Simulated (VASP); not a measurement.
```yaml
crystal:
  lattice:
    - [2.00291, -3.46915, 0.00000]
    - [2.00291, 3.46915, 0.00000]
    - [0.00000, 0.00000, 5.47384]
  atoms:
    - { symbol: Mn, position: [0.00000, 0.00000, 0.50000], spin: 2.9 }
    - { symbol: Mn, position: [0.00000, 0.00000, 0.00000], spin: 2.9 }
    - { symbol: Sb, position: [0.33333, 0.66667, 0.25000], spin: -0.1 }
    - { symbol: Sb, position: [0.66667, 0.33333, 0.75000], spin: -0.1 }
```

Calculation: PBE GGA with D3 dispersion (Becke-Johnson damping), VASP's PBE PAW potentials (set 64) (plane waves; VASP). Numerical set-up: 520 eV cut-off, 10×10×6 Γ-centred mesh, tetrahedra with Blöchl corrections, potentials Mn_pv Sb.

Unless said otherwise, spin-orbit coupling is left out, though it shifts the bands of the heavy elements here.

**Question.** Tabulate the total density of states (states/eV per cell) against energy (eV; zero at the valence-band maximum or, without a gap, the Fermi level).

**Answer.** 
```tsv
E (eV)	DOS (states/eV)
-9.95	1.80
-9.60	2.08
-9.24	1.61
-8.89	0.63
-8.54	0.00
-8.19	0.00
-7.83	0.00
-7.60	0.00
-7.25	0.00
-6.89	0.00
-6.54	0.00
-6.19	0.02
-5.84	1.09
-5.48	2.28
-5.13	2.01
-4.78	1.94
-4.43	1.73
-4.07	2.78
-3.72	3.69
-3.37	2.98
-3.13	5.74
-2.78	5.64
-2.43	7.02
-2.08	4.78
-1.72	6.93
-1.37	2.56
-1.02	2.07
-0.67	2.16
-0.31	2.17
0.04	3.23
0.39	6.80
0.74	3.85
1.09	2.88
1.33	4.68
1.68	2.88
2.04	2.65
2.39	1.93
2.74	2.55
3.09	2.16
3.44	1.17
```
Within 2 eV below the Fermi level the largest weight inside VASP's projection spheres is Mn d.

The compound is MnSb in the NiAs type structure. It was relaxed first, which changed the volume by -11 %.
